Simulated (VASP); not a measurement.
OSZICAR of a VASP run on C108Si108:

File OSZICAR:
```
       N       E                     dE             d eps       ncg     rms          rms(c)
DAV:   1    -0.162588137937E+04   -0.16259E+04   -0.58914E-05  1212   0.694E-03    0.106E-02
RMM:   2    -0.162588137335E+04    0.60164E-05   -0.12221E-05  1097   0.333E-03    0.339E-03
RMM:   3    -0.162588137246E+04    0.89259E-06   -0.49133E-06  1052   0.239E-03    0.991E-04
RMM:   4    -0.162588137282E+04   -0.35856E-06   -0.23708E-07   778   0.695E-04
   1 F= -.16258814E+04 E0= -.16258814E+04  d E =-.647807E-17
```

Task: Which electronic solver shows in the log?

Result: It is blocked Davidson (ALGO = Normal, or the opening steps of other solvers) and then RMM-DIIS (ALGO = Fast or VeryFast). The INCAR had ALGO = Fast.

Task: Can the final energy be trusted as converged?

Result: Self-consistency was reached. It stopped with EDIFF = 1E-6, NELM = 100 (PBE GGA, plane waves, VASP's PBE PAW potentials (set 64)).  The supercell is sampled at Γ alone, which is coarse: total energies, pressure and levels can be off, energies of defects by several tenths of an eV.

The cell is a supercell, built from SiC (zinc blende).
